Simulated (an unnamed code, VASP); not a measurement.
## One calculation of SiSeS, two programs

```xyz
3
Lattice="3.2933 0.0000 0.0000 -1.6466 2.8521 0.0000 0.0000 0.0000 32.0000" Properties=species:S:1:pos:R:3 pbc="T T T"
Si    0.0000    0.0000   16.0768
S     0.0000    1.9014   17.4975
Se    0.0000    1.9014   14.4257
```

The cell was built by a generator and needn't be a form met in nature.

Alike in both runs: functional PBE; dispersion D3(BJ); k mesh 9 × 9 × 1; occupations gaussian, width 0.1 eV; no spin polarisation.

The unnamed code relaxed the structure, and its values are those at the end. VASP's run is a single point on that final structure, the one shown.

|  | VASP | unnamed code |
| --- | --- | --- |
| version | VASP 6.6.1 | unnamed code |
| potentials or method | VASP PAW PBE potentials, release 64 (Si, S, Se) | scalar-relativistic, plane waves, PAW |
| plane-wave cutoff (eV) | 520 | 420 |
| valence electrons in the cell | 16 | 26 |

|  | VASP | unnamed code | unnamed code less VASP |
| --- | --- | --- | --- |
| gap on the k mesh at the Fermi level (eV) | none | none | - |
| rms of the force components (eV/Å) | 0.016 | 0.000 | -0.0157 |
| work function, face that differs most (eV) | 5.27 | 5.30 | +0.030 |

A gap of «none» marks a metal or a gap that the smearing closes. The two sets of potentials don't hold the same shells in valence.
